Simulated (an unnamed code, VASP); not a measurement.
# NiBAsS2 (honeycomb BAs under 1T-NiS2, AA') in two plane-wave programs, part 2 of 2

One calculation is typed for both programs; each brings its own data sets. How far apart do they land? Of the first pair: The structure shown is the start of the unnamed-code relaxation below; VASP solves that cell, so the two are compared at the walk's first step.

VASP 6.6.1 and the unnamed code.

So far: The starting structure; the unnamed code: relaxation, PBE with D3(BJ); VASP: single point, PBE with D3(BJ), start cell, pair 1.

## 3. VASP: single point, PBE with D3(BJ), start cell, pair 1 (continued)

Level of this step: PBE with D3(BJ), no spin polarisation; plane waves and PAW (As, B, S, Ni) (VASP).

Numbers of over 12 decimals in the logs are rounded to 6 here.

From OUTCAR (step 3):

```text
ion  position               nearest neighbor table
   1  0.667  0.333  0.439-   2 1.95   2 1.95   2 1.95
   2  0.333  0.667  0.439-   1 1.95   1 1.95   1 1.95
   3  0.667  0.333  0.512-   5 2.20   5 2.20   5 2.20
   4  0.000  0.000  0.561-   5 2.20   5 2.20   5 2.20
   5  0.333  0.667  0.537-   3 2.20   3 2.20   4 2.20   3 2.20   4 2.20   4 2.20

  LATTYP: Found a hexagonal cell.
 ALAT       =     3.3700000000
 C/A-ratio  =    12.1772738872

 Subroutine GETGRP returns: Found  6 space group operations
 (whereof  6 operations were pure point group operations)

The static configuration has the point symmetry C_3v.

 Found     19 irreducible k-points:

   k-points           NKPTS =     19   k-points in BZ     NKDIM =     19   number of bands    NBANDS=     21

   dimension x,y,z NGX =    28 NGY =   28 NGZ =  320
   dimension x,y,z NGXF=    56 NGYF=   56 NGZF=  640

   ENCUT  =  520.0 eV  38.22 Ry    6.18 a.u.   6.27  6.27 76.30*2*pi/ulx,y,z

   NELECT =      30.0000    total number of electrons

 k-points in reciprocal lattice and weights: Automatic mesh
   0.00000000  0.00000000  0.00000000       0.007
   0.08333333  0.00000000  0.00000000       0.042
   0.16666667 -0.00000000  0.00000000       0.042
   0.25000000  0.00000000  0.00000000       0.042
   0.33333333 -0.00000000  0.00000000       0.042
   0.41666667  0.00000000  0.00000000       0.042
   0.50000000  0.00000000  0.00000000       0.021
   0.08333333  0.08333333  0.00000000       0.042
   0.16666667  0.08333333  0.00000000       0.083
[...]
0.33333333  0.25000000  0.00000000       0.083
   0.33333333  0.33333333  0.00000000       0.014

 dipolmoment           0.000000      0.000000      0.042088 electrons x Angstroem

 average (electrostatic) potential at core
       1 -57.9027       2 -36.1925       3 -95.2726       4 -95.0872       5 -95.5277

 E-fermi :  -2.7576

 k-point     1 :       0.0000    0.0000    0.0000
  band No.  band energies     occupation
    ...
     11      -4.7597      2.00000
     12      -4.3065      2.00000
     13      -3.6477      2.00000
     14      -3.6477      2.00000
     15      -3.5743      2.00000
     16      -1.4818      0.00000
     17      -1.4818      0.00000
     18       0.5770      0.00000
     19       1.0266      0.00000
     20       1.5973      0.00000
    ...

 k-point     2 :       0.0833    0.0000    0.0000
  band No.  band energies     occupation
    ...
     11      -4.9723      2.00000
     12      -4.5077      2.00000
     13      -3.8518      2.00000
     14      -3.7580      2.00000
     15      -3.4253      2.00000
     16      -1.7771      0.00000
     17      -1.4996      0.00000
     18       0.7401      0.00000
     19       1.1428      0.00000
     20       1.8505      0.00000
    ...

 k-point     3 :       0.1667   -0.0000    0.0000
  band No.  band energies     occupation
    ...
     11      -5.4635      2.00000
     12      -5.0344      2.00000
     13      -4.1155      2.00000
     14      -4.0812      2.00000
     15      -3.0944      1.99763
     16      -2.4190      0.00229
     17      -1.5072      0.00000
     18       0.4555      0.00000
     19       1.4762      0.00000
     20       2.3095      0.00000
    ...

 Edisp (eV)   -1.30018

  Total       2.42348     2.42348     4.02543     0.00000     0.00000     0.00000
  in kB       9.62008     9.62008    15.97910     0.00000     0.00000     0.00000
  external pressure =       11.74 kB  Pullay stress =        0.00 kB

  energy-cutoff  :      520.00
  volume of cell :      403.62
      direct lattice vectors                 reciprocal lattice vectors
     3.370000000  0.000000000  0.000000000     0.296735905  0.171320532  0.000000000
    -1.685000000  2.918506000  0.000000000     0.000000000  0.342641064  0.000000000
     0.000000000  0.000000000 41.037413000     0.000000000  0.000000000  0.024368008

 POSITION                                       TOTAL-FORCE (eV/Angst)
 -----------------------------------------------------------------------------------
      1.68500      0.97283     18.00000        -0.000000     -0.000000      0.034833
      0.00000      1.94567     18.00000         0.000000     -0.000000     -0.214014
      1.68500      0.97283     21.00000         0.000000      0.000000     -1.461415
      0.00000      0.00000     23.03741        -0.000000      0.000000      1.802244
      0.00000      1.94567     22.01871        -0.000000      0.000000     -0.161648
 -----------------------------------------------------------------------------------
    total drift:                                0.000000      0.000270     -0.000369

  FREE ENERGIE OF THE ION-ELECTRON SYSTEM (eV)
  ---------------------------------------------------
  free  energy   TOTEN  =       -25.9737106741 eV

  energy  without entropy=      -25.9730074445  energy(sigma->0) =      -25.97335906

 vacuum level on the upper side and lower side of the slab         2.538         1.763

 total charge
# of ion       s       p       d       tot
------------------------------------------
    1        1.172   1.692   0.080   2.943
    2        0.682   1.180   0.000   1.862
    3        1.381   2.289   0.000   3.670
    4        1.370   2.293   0.000   3.663
    5        0.521   0.777   8.376   9.675
--------------------------------------------------
tot          5.126   8.231   8.456  21.813

[... 3 further parts left out ...]
```

## 4. Comparison

Known differences besides the potentials themselves: the unnamed code cuts the interaction across the vacuum, VASP repeats the sheet with a dipole correction (LDIPOL); the data sets hold 48 valence electrons in the unnamed code (on its default PAW (the set named soft_2) files) and 30 in VASP; the cutoff is 420 eV in the unnamed code and 520 eV in VASP. Total energies have different zeros and are not compared.

Forces (eV/Å; atoms numbered as in POSCAR):

```csv
atom,"unnamed code x, y, z","VASP x, y, z"
As1,"0.000, 0.000, 0.031","0.000, 0.000, 0.035"
B2,"0.000, 0.000, -0.215","0.000, 0.000, -0.214"
S3,"0.000, 0.000, -1.494","0.000, 0.000, -1.461"
S4,"0.000, 0.000, 1.842","0.000, 0.000, 1.802"
Ni5,"0.000, 0.000, -0.164","0.000, 0.000, -0.162"
```

The forces differ by 13 meV/Å r.m.s., which is 2.2 % of the r.m.s. force of 0.603 eV/Å (both taken over all components). Where the cell holds vacuum, a pressure given here is an average over it and none of the material.

## 5. The unnamed code: relaxation, PBE with D3(BJ)

This run makes the geometry at which the two programs are then compared.

The structure compared here is the end of the unnamed-code relaxation.

This is the run of step 2 again, met here at its other cell.

## 6. VASP: single point, PBE with D3(BJ), relaxed cell, pair 2

The same cell, functional, mesh and smearing now go to VASP, with its own data sets.

The input, INCAR:

```
SYSTEM = NiBAsS2
PREC = Accurate
ENCUT = 520
EDIFF = 1E-06
NELM = 120
ISMEAR = -1
SIGMA = 0.05
LREAL = .FALSE.
ALGO = Normal
GGA = PE
IVDW = 12
NBANDS = 21
LASPH = .TRUE.
LORBIT = 11
LWAVE = .FALSE.
LCHARG = .FALSE.
ISIF = 2
LDIPOL = .TRUE.
IDIPOL = 3
DIPOL = 0.5 0.5 0.498
LVHAR = .TRUE.
GGA_COMPAT = .FALSE.
EFERMI = MIDGAP
NELMDL = -8
KPAR = 2
```

The input, POSCAR:

```
NiBAsS2
1.0
    3.3520478912      0.0000000000      0.0000000000
   -1.6760239456      2.9029586284      0.0000000000
    0.0000000000      0.0000000000     41.0374127385
As B S Ni
1 1 2 1
Direct
    0.6666666667      0.3333333333      0.4341923400
    0.3333333333      0.6666666667      0.4318003707
    0.6666666667      0.3333333333      0.5119975728
    0.0000000000      0.0000000000      0.5686653871
    0.3333333333      0.6666666667      0.5402486515
```

The input, KPOINTS:

```
Automatic mesh
0
Gamma
12 12 1
0 0 0
```

Potentials, in the order of the species: As, B, S and Ni (PBE family, release 64).

Run with:

```console
mpirun -np 2 vasp_std
```

The log of the run:

```text
[... set-up lines as in an earlier step ...]
 entering main loop
       N       E                     dE             d eps       ncg     rms          rms(c)
DAV:   1     0.230570293819E+03    0.23057E+03   -0.98232E+03   798   0.103E+03
DAV:   2     0.624993228393E+01   -0.22432E+03   -0.21403E+03  1161   0.224E+02
DAV:   3    -0.276508191066E+02   -0.33901E+02   -0.33413E+02   989   0.961E+01
DAV:   4    -0.289575378424E+02   -0.13067E+01   -0.12983E+01  1045   0.229E+01
[...]
DAV:  36    -0.249844871209E+02   -0.52520E-05   -0.61745E-07   614   0.425E-03    0.252E-02
DAV:  37    -0.249844910682E+02   -0.39473E-05   -0.43605E-07   604   0.698E-03    0.216E-02
DAV:  38    -0.249844914131E+02   -0.34492E-06   -0.77036E-07   655   0.483E-03
   1 F= -.26225127E+02 E0= -.26225048E+02  d E =-.158777E-03
```

Parts of OUTCAR (step 6):

```text
 Edisp (eV)   -1.24064

  Total       0.17063     0.17063    -0.06591     0.00000    -0.00000     0.00000
  in kB       0.68461     0.68461    -0.26444     0.00000    -0.00000     0.00000
  external pressure =        0.37 kB  Pullay stress =        0.00 kB

 POSITION                                       TOTAL-FORCE (eV/Angst)
 -----------------------------------------------------------------------------------
      1.67602      0.96765     17.81813        -0.000000     -0.000000      0.013052
     -0.00000      1.93531     17.71997         0.000000     -0.000000     -0.007369
      1.67602      0.96765     21.01106        -0.000000     -0.000000      0.010909
      0.00000      0.00000     23.33656        -0.000000     -0.000000     -0.018076
     -0.00000      1.93531     22.17041         0.000000      0.000000      0.001483
 -----------------------------------------------------------------------------------
    total drift:                               -0.000000      0.000000      0.000873

  FREE ENERGIE OF THE ION-ELECTRON SYSTEM (eV)
  ---------------------------------------------------
  free  energy   TOTEN  =       -26.2251273000 eV

  energy  without entropy=      -26.2249685227  energy(sigma->0) =      -26.22504791

[... 1 part as in an earlier step ...]

[... 2 further parts left out ...]
[key lines of the parts left out:]
E-fermi :  -2.9838
```

## 7. Comparison

What differs besides the data sets and the points named for the pairs above, as far as they apply: the data sets hold 48 valence electrons in the unnamed code (on its default PAW (the set named soft_2) files) and 30 in VASP. Total energies have different zeros and are not compared.

Both answers:

```
              quantity  unnamed  VASP  difference
gap on the k mesh (eV)   0.606  0.605      +0.002
```

The largest component of a force difference here is 18 meV/Å. A gap on the mesh is an upper bound, since the band edges may lie between its points. VASP's last cycles still show a density residual of 2e-03, so its state may not be settled. Where the cell holds vacuum, a pressure given here is an average over it and none of the material.

## 8. Results

* r.m.s. force difference (single point, PBE with D3(BJ), start cell, pair 1): 2.2 % of the r.m.s. force
* difference in gap on the k mesh (single point, PBE with D3(BJ), relaxed cell, pair 2): 0.0015 eV
* r.m.s. force difference (single point, PBE with D3(BJ), relaxed cell, pair 2): 6.9 meV/Å

In words: The r.m.s. force difference is 2.2 % of the r.m.s. force (single point, PBE with D3(BJ), start cell, pair 1), within the 3 % picked in this series as the mark of a large difference. The data sets hold unlike numbers of valence electrons (48 in the unnamed code and 30 in VASP), so part of the differences may come from the potentials. How closely two codes agree says nothing of how well the functional describes the real material.

[Lines on the potential files, build, host, timing and source positions are cut from VASP's logs without a mark.]

[Logs are printed without paths, hosts, clocks, repeated set-up lines and the standing remarks that a program may print on its own settings, such as how far it seeks lower states.]

[Hosts, paths, dates, database ids (printed as entryN), source tags and the programs' standing remarks are cut or masked in the printed files.]

[VASP runs that did not converge can be left out without a line of their own.]
